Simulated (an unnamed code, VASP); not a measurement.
# Ta2Al (Ta2Al in the C11b ordering): VASP beside the unnamed code

Aim: how closely do two programs agree when they are given the same cell, functional and k mesh? The cell is generated by rule, not measured, and may not be a known phase. The cell is taken from a series of runs on this material, whose earlier steps may have relaxed, scaled, displaced or heated it; both programs get it as it stands.

Method: plane waves, with VASP 6.6.1 beside it; PBEsol, in the unnamed code.

## Step 1: The structure

The structure is tetragonal, space group I4/mmm (No. 139). Conventional cell: a = 3.279 Å, b = 3.279 Å, c = 9.836 Å, α = 90.00°, β = 90.00°, γ = 90.00°. Nearest to Al lie 8 Ta at 2.84 Å. Nearest to Ta lie 4 Al at 2.84 Å and 4 Ta at 2.84 Å. Farther neighbours are not listed.

As a file:

```cif
data_structure
_symmetry_space_group_name_H-M 'P 1'
_symmetry_Int_Tables_number 1
_cell_length_a 3.2788
_cell_length_b 3.2788
_cell_length_c 5.4372
_cell_angle_alpha 72.452
_cell_angle_beta 72.452
_cell_angle_gamma 90.000
_cell_volume 52.87
loop_
_atom_site_label
_atom_site_type_symbol
_atom_site_fract_x
_atom_site_fract_y
_atom_site_fract_z
_atom_site_occupancy
Al1 Al 0.00000 0.00000 0.00000 1
Ta2 Ta 0.66667 0.66667 0.66667 1
Ta3 Ta 0.33333 0.33333 0.33333 1
```

## Step 2: unnamed code: single point, PBEsol

The unnamed code runs on its default PAW (the set named soft_2) files.

A single point takes one fixed geometry, so differences don't come from the geometry; what else differs is listed under the comparison.

Contents of input.yaml:

```yaml
crystal:
  lattice:
    - [3.27878, 0.0, 0.0]
    - [0.0, 3.27878, 0.0]
    - [1.63939, 1.63939, 4.91817]
  atoms:
    - { symbol: Al, position: [0.0, 0.0, 0.0] }
    - { symbol: Ta, position: [0.66666667, 0.66666667, 0.66666667] }
    - { symbol: Ta, position: [0.33333333, 0.33333333, 0.33333333] }
kpoints:
  mp_grid: { grid: [6, 6, 6] }
hamiltonian:
  xc: pbesol
scf:
  occupations: { method: gaussian, width: 0.1 }
output:
  forces: true
  stress: true
  eigenvalues: true
```

Run with:

```
$ dft run input.yaml --threads 4 --pin off --max-ram 8192MiB --backend cpu --events-out ev --progress --plain --runs-dir out
```

Numbers of over 12 decimals in the logs are rounded to 6 here.

The log of the run:

```text
Engine: dft, aarch64-unknown-linux-gnu
Pseudopotentials: kind: paw
Pseudopotential: Al, paw, valence charge 3, recommended cutoff 420 eV (normal), Al.paw
Pseudopotential: Ta, paw, valence charge 13, recommended cutoff 420 eV (normal), Ta.paw
Functional definition: PBEsol
  exchange = pbesol_x
  correlation = pbesol_c
Crystal: 3 atoms, lattice volume = 52.872 Å³
Basis set: ecut = 420 eV, 1045 PW (Γ), exchange–correlation on 48×48×80 points (8 copies of the dense FFT grid, shifted against one another)
Bands: 19, of which v1, the nominal top of the filled ones, is band 15 counted from 1 (14 counted from 0)
Symmetry: 16 space group operations
Space group: I4/mmm (ITA 139), of the structure as read, at distance tolerance 3.8e-5 Å
k-points: 30 of 216
Non-local potential: Al, projectors of the file, l = 0: 2, l = 1: 2, l = 2: 1
Non-local potential: Ta, projectors of the file, l = 0: 3, l = 1: 2, l = 2: 2, l = 3: 1
PAW form: soft (Blöchl's): semilocal exchange-correlation on the pseudo side does not see the compensation charge
PAW frozen core: Al, regenerated for the run's functional, and the local potential with it (the file was generated under x = pbe(κ = 0.804, μ = 0.219515), c = pbe(β = 0.066725))
PAW frozen core: Ta, regenerated for the run's functional, and the local potential with it (the file was generated under x = pbe(κ = 0.804, μ = 0.219515), c = pbe(β = 0.066725))
PAW one-centre angular grid: Al, 110 points (default); XC on 64 Gauss nodes
PAW one-centre angular grid: Ta, 590 points (default); XC on 64 Gauss nodes
Initial density: superposition of atomic densities (neutral atoms: chi_scale 0, normalization atom), corrected by the library's trained network
Initial wavefunctions: pseudopotential atomic-orbital guess
Functional: x = pbesol(κ = 0.804, μ = 0.123457), c = pbesol(β = 0.046)
SCF iter   1: F=—  HF=-20137.505937 eV  |F-HF|=—  |Δ(HF+E_count)|=         —  Δρ=8.37e-3  dr2=2.64e-2  ethr=1.77e-3  ⟨swp⟩=5.1  Hψ=2709  notcnv=0
preconditioner: auto → Kerker (q_TF=auto, 2.468 Å⁻¹)  [metal: Δε(μ)=0.074 eV  Ē_g=4.966 eV  σ=0.100 eV  W_gap=0.37  n_scr=10 (ndim 8)  ℏωp=18.4 eV  f_vac=0.000  D(μ)=3.59/eV (n_scr^D=32)]
SCF iter   2: F=—  HF=-20137.501946 eV  |F-HF|=—  |Δ(HF+E_count)|=   3.99e-3  Δρ=4.91e-3  dr2=9.95e-3  ethr=9.10e-5  ⟨swp⟩=1.0  Hψ=811  notcnv=0
SCF iter   3: F=—  HF=-20137.499759 eV  |F-HF|=—  |Δ(HF+E_count)|=   2.19e-3  Δρ=4.17e-4  dr2=6.56e-5  ethr=3.43e-5  ⟨swp⟩=2.4  Hψ=719  notcnv=0
SCF iter   4: F=—  HF=-20137.499736 eV  |F-HF|=—  |Δ(HF+E_count)|=   2.33e-5  Δρ=7.55e-5  dr2=1.93e-6  ethr=2.26e-7  ⟨swp⟩=2.4  Hψ=894  notcnv=0
iter 5 did not close the SCF: its close was put off for the readings that it lacked (scf_convergence_deferred on its scf_iter line)
SCF iter   5: F=-20137.499736 eV  HF=-20137.499736 eV  |F-HF|=4.14e-8  |Δ(HF+E_count)|=   3.40e-7  Δρ=1.15e-5  dr2=8.09e-8  ethr=6.66e-9  ⟨swp⟩=2.1  Hψ=958  notcnv=0
SCF iter   6: F=-20137.499736 eV  HF=-20137.499736 eV  |F-HF|=2.45e-9  |Δ(HF+E_count)|=   2.29e-8  Δρ=2.47e-6  dr2=4.01e-9  ethr=2.79e-10  ⟨swp⟩=3.2  Hψ=1948  notcnv=0
SCF 1 converged in 6 iterations: F = -20137.499736 eV  dr2 = 4.01e-9
  greatest PAW one-centre occupation: 1.000 electrons in one spin orbital (limit 2), on the Ta atom at site 2 (counted from 0), in its partial waves of l = 0
SCF converged after 6 iterations
Free energy (F): -20137.499736 eV
Harris-Foulkes:  -20137.499736 eV  (|F-HF|=2.45e-9)
Internal energy: -20137.482064 eV  (E = F + TS)
E sigma→0 (E₀):  -20137.490900 eV
Entropy (-TS):   -0.017672 eV (-5.891 meV/atom)
Fermi energy:    15.159890 eV
--- Per-component energies (eV) ---
  E_band       = -275.669462
  E_kinetic    = 754.003558
  E_local      = -1552.656070  (includes V_loc(G=0)·N_el)
  E_nonlocal   = 44.675729
  E_hartree    = 573.948424
  E_xc         = -472.683664
  E_vxc        = -435.861003  (∫ρ·V_xc dr)
  E_paw        = -16999.692345  (= ΣΔE_a)
  E_vpaw       = -233.730092  (= ΣTr[D̂ρ^β])
  E_aug_tail   = 0.000271  (compensation charges beyond the density's cutoff)
  E_ewald      = -2485.524398
  E_core_change = 0.446432  (= ΣΔE_core)
  E_smearing   = -0.017672  (= −TS)
  E_closure    = 0.000000  (closes the sum)
  Σ components = -20137.499736   (vs F -20137.499736, Δ=0.00e0)
--- Forces (eV/Å), atoms counted from 1 ---
  atom   1  Al     0.00000000     0.00000000     0.00000000
  atom   2  Ta    -0.00000000     0.00000000    -0.81520732
  atom   3  Ta    -0.00000000     0.00000000     0.81520732
  max |Σ_I F_I| component: 1.11e-16 eV/Å
--- Stress (GPa, compression-positive) ---
        0.452040       0.000000       0.000000
        0.000000       0.452040       0.000000
        0.000000       0.000000     -17.481374
  P = ⅓ Tr σ = -5.5258 GPa (-55.258 kbar)
--- Band table (eV; the first three rows and the last of 30) ---
  k-point 0: bands = [... 11 lower, 13.0205, 14.9786, 16.1464, 16.1464, 16.1843, 16.1843, 16.5956, 18.3297]
  k-point 1: bands = [... 11 lower, 12.8088, 15.2234, 15.5749, 15.5749, 16.6312, 16.9532, 16.9532, 18.7416]
  k-point 2: bands = [... 11 lower, 12.4299, 15.2091, 15.2091, 15.7180, 16.7069, 17.8737, 17.8737, 19.4960]
  k-point 29: bands = [... 11 lower, 12.0743, 13.9989, 14.5312, 14.9605, 16.9059, 17.7736, 18.1005, 19.6558]
```

The job ended after 1.3 s (4 threads of Arm Neoverse V1, shared host; peak memory 0.33 GiB).

In the SCF lines HF is the Harris–Foulkes energy and dr2 the Hartree energy of the density residual, in eV; the loop may stop once dr2 is under the threshold and the program's other checks hold. Hψ counts applications of the Hamiltonian.

The run ends at a pressure of -5.53 GPa, with forces up to 0.82 eV/Å.

## Step 3: VASP: single point, PBEsol

The same cell, functional, mesh and smearing now go to VASP, with its own data sets.

Lines of VASP's logs that name or quote its potential files are left out.

Contents of INCAR:

```
SYSTEM = Ta2Al
PREC = Accurate
ENCUT = 500
EDIFF = 1E-06
NELM = 120
ISMEAR = 0
SIGMA = 0.1
LREAL = .FALSE.
ALGO = Normal
GGA = PS
NBANDS = 18
LASPH = .TRUE.
LORBIT = 11
LWAVE = .FALSE.
LCHARG = .FALSE.
ISIF = 2
GGA_COMPAT = .FALSE.
```

Contents of POSCAR:

```
Ta2Al
1.0
    3.2787800000      0.0000000000      0.0000000000
    0.0000000000      3.2787800000      0.0000000000
    1.6393900000      1.6393900000      4.9181700000
Al Ta
1 2
Direct
    0.0000000000      0.0000000000      0.0000000000
    0.6666666650      0.6666666650      0.6666666700
    0.3333333350      0.3333333350      0.3333333300
```

Contents of KPOINTS:

```
Automatic mesh
0
Gamma
6 6 6
0 0 0
```

The projector-augmented-wave data sets are Al and Ta_pv (PBE family, release 64).

Run with:

```
$ mpirun -np 1 vasp_std
```

The log of the run:

```text
[banner, memory and clock lines left out]
running    1 mpi-ranks, on    1 nodes
 distrk:  each k-point on    1 cores,    1 groups
 distr:  one band on    1 cores,    1 groups

 POSCAR found type information on POSCAR AlTa
 POSCAR found :  2 types and       3 ions
|                                                                             |
|               ----> ADVICE to this user running VASP <----                  |
|                                                                             |
|     You enforced a specific xc type in the INCAR file but a different       |
|     [... a line on the potential file left out ...]
|     I HOPE YOU KNOW WHAT YOU ARE DOING!                                     |
|                                                                             |

 LDA part: xc-table for (Slater+PW92), standard interpolation
 POSCAR, INCAR and KPOINTS ok, starting setup
 FFT: planning ... GRIDC
 FFT: planning ... GRID_SOFT
 FFT: planning ... GRID
 WAVECAR not read
 entering main loop
       N       E                     dE             d eps       ncg     rms          rms(c)
DAV:   1     0.169676300724E+03    0.16968E+03   -0.13224E+04  1128   0.126E+03
DAV:   2    -0.251657595121E+02   -0.19484E+03   -0.19258E+03  1268   0.350E+02
DAV:   3    -0.303830723191E+02   -0.52173E+01   -0.50817E+01  1412   0.512E+01
DAV:   4    -0.304529488918E+02   -0.69877E-01   -0.69698E-01  1368   0.571E+00
DAV:   5    -0.304538909551E+02   -0.94206E-03   -0.94068E-03  1474   0.702E-01    0.183E+01
DAV:   6    -0.293941310224E+02    0.10598E+01   -0.20184E+00  1344   0.104E+01    0.837E+00
DAV:   7    -0.291630740853E+02    0.23106E+00   -0.78302E-01  1348   0.649E+00    0.110E+00
DAV:   8    -0.291539489643E+02    0.91251E-02   -0.21588E-02  1234   0.105E+00    0.406E-01
DAV:   9    -0.291516178091E+02    0.23312E-02   -0.60009E-03  1342   0.550E-01    0.146E-01
DAV:  10    -0.291515808766E+02    0.36933E-04   -0.29669E-04  1298   0.135E-01    0.508E-02
DAV:  11    -0.291515830246E+02   -0.21481E-05   -0.20055E-05  1382   0.390E-02    0.100E-02
DAV:  12    -0.291515820085E+02    0.10162E-05   -0.11274E-06   968   0.771E-03    0.278E-03
DAV:  13    -0.291515817790E+02    0.22946E-06   -0.24616E-07   690   0.383E-03
   1 F= -.29151582E+02 E0= -.29142782E+02  d E =-.176001E-01
```

Parts of OUTCAR (step 3):

```text
ion  position               nearest neighbor table
   1  0.000  0.000  0.000-   2 2.84   2 2.84   2 2.84   2 2.84   3 2.84   3 2.84   3 2.84   3 2.84
                             3 3.28   2 3.28
   2  0.667  0.667  0.667-   1 2.84   1 2.84   1 2.84   1 2.84   3 2.84   3 2.84   3 2.84   3 2.84
                             3 3.28   1 3.28
   3  0.333  0.333  0.333-   1 2.84   1 2.84   1 2.84   1 2.84   2 2.84   2 2.84   2 2.84   2 2.84
                             2 3.28   1 3.28

  LATTYP: Found a body centered tetragonal cell.
 ALAT       =     3.2787800000
 C/A-ratio  =     3.0000000000

 Subroutine GETGRP returns: Found 16 space group operations
 (whereof 16 operations were pure point group operations)

The static configuration has the point symmetry D_4h.

 Found     30 irreducible k-points:

   k-points           NKPTS =     30   k-points in BZ     NKDIM =     30   number of bands    NBANDS=     18

   dimension x,y,z NGX =    24 NGY =   24 NGZ =   40
   dimension x,y,z NGXF=    48 NGYF=   48 NGZF=   80

   ENCUT  =  500.0 eV  36.75 Ry    6.06 a.u.   5.98  5.98  9.91*2*pi/ulx,y,z

   NELECT =      25.0000    total number of electrons

 k-points in reciprocal lattice and weights: Automatic mesh
   0.00000000  0.00000000  0.00000000       0.005
   0.16666667  0.00000000  0.00000000       0.037
   0.33333333  0.00000000 -0.00000000       0.037
   0.50000000  0.00000000  0.00000000       0.019
   0.16666667  0.16666667  0.00000000       0.037
   0.33333333  0.16666667  0.00000000       0.074
   0.50000000  0.16666667  0.00000000       0.074
  -0.33333333  0.16666667  0.00000000       0.074
  -0.16666667  0.16666667  0.00000000       0.019
[...]
-0.16666667 -0.16666667  0.33333333       0.019
   0.00000000  0.00000000  0.50000000       0.005

 average (electrostatic) potential at core
       1 -73.1713       2 -35.9241       3 -35.9241

 E-fermi :   6.2138

 k-point     1 :       0.0000    0.0000    0.0000
  band No.  band energies     occupation
    ...
      7      -3.0363      2.00000
      8       1.8526      2.00000
      9       3.3410      2.00000
     10       4.0726      2.00000
     11       6.0352      1.98848
     12       7.2001      0.00000
     13       7.2001      0.00000
     14       7.2394      0.00000
     15       7.2394      0.00000
     16       7.6500      0.00000
    ...

 k-point     2 :       0.1667    0.0000    0.0000
  band No.  band energies     occupation
    ...
      8       2.0287      2.00000
      9       3.5625      2.00000
     10       3.8535      2.00000
     11       5.3057      2.00000
     12       6.2297      0.82272
     13       6.9465      0.00000
     14       7.0423      0.00000
     15       7.6098      0.00000
     16       8.7937      0.00000
     17       9.9432      0.00000
    ...

 k-point     3 :       0.3333    0.0000   -0.0000
  band No.  band energies     occupation
    ...
      9       2.8953      2.00000
     10       4.3032      2.00000
     11       5.2235      2.00000
     12       5.5830      2.00000
     13       6.2074      1.07199
     14       6.9913      0.00000
     15       7.7912      0.00000
     16       9.2946      0.00000
     17      10.2344      0.00000
     18      10.2464      0.00000

  Total        0.1865121      0.1865121     -5.7294297      0.0000000      0.0000000     -0.0000000
  in kB        5.6518362      5.6518362   -173.6176540      0.0000000      0.0000000     -0.0000000
  external PRESSURE =     -54.1046605 kB  Pullay stress =       0.0000000 kB

  energy-cutoff  :      500.00
  volume of cell :       52.87
      direct lattice vectors                 reciprocal lattice vectors
     3.278780000  0.000000000  0.000000000     0.304991491  0.000000000 -0.101663830
     0.000000000  3.278780000  0.000000000     0.000000000  0.304991491 -0.101663830
     1.639390000  1.639390000  4.918170000     0.000000000  0.000000000  0.203327660

 POSITION                                       TOTAL-FORCE (eV/Angst)
 -----------------------------------------------------------------------------------
      0.00000      0.00000      0.00000         0.000000      0.000000      0.000000
      3.27878      3.27878      3.27878         0.000000      0.000000     -0.822975
      1.63939      1.63939      1.63939        -0.000000     -0.000000      0.822975
 -----------------------------------------------------------------------------------
    total drift:                                0.000000      0.000000      0.000000

  FREE ENERGIE OF THE ION-ELECTRON SYSTEM (eV)
  ---------------------------------------------------
  free  energy   TOTEN  =       -29.1515817790 eV

  energy  without entropy=      -29.1339816474  energy(sigma->0) =      -29.14278171

 total charge
# of ion       s       p       d       tot
------------------------------------------
    1        0.402   0.411   0.000   0.813
    2        0.350   6.160   2.355   8.864
    3        0.350   6.160   2.355   8.864
--------------------------------------------------
tot          1.101  12.730   4.709  18.541

[... 3 further parts left out ...]
```

The run ends at a pressure of -5.41 GPa, with forces up to 0.82 eV/Å.

## Step 4: Side by side

Known differences besides the potentials themselves: the data sets hold 29 valence electrons in the unnamed code (on its default PAW (the set named soft_2) files) and 25 in VASP; the cutoff is 420 eV in the unnamed code and 500 eV in VASP; the unnamed code makes its cores anew for this functional, VASP keeps those of its PBE data sets. Total energies have different zeros and are not compared.

The two programs side by side:

| quantity | unnamed code | VASP | difference |
| --- | --- | --- | --- |
| pressure (GPa) | -5.53 | -5.41 | -0.12 |

Forces (eV/Å; atoms numbered as in POSCAR):

| atom | unnamed code x, y, z | VASP x, y, z |
| --- | --- | --- |
| Al1 | 0.000, 0.000, 0.000 | 0.000, 0.000, 0.000 |
| Ta2 | 0.000, 0.000, -0.815 | 0.000, 0.000, -0.823 |
| Ta3 | 0.000, 0.000, 0.815 | 0.000, 0.000, 0.823 |

The forces differ by 3.7 meV/Å r.m.s., which is 0.9 % of the r.m.s. force of 0.388 eV/Å (both taken over all components).

(Part 1 of 2 ends here.)

[Lines on the potential files, build, host, timing and source positions are cut from VASP's logs without a mark.]

[Logs are printed without paths, hosts, clocks, repeated set-up lines and the standing remarks that a program may print on its own settings, such as how far it seeks lower states.]

[Hosts, paths, dates, database ids (printed as entryN), source tags and the programs' standing remarks are cut or masked in the printed files.]

[VASP runs that did not converge can be left out without a line of their own.]
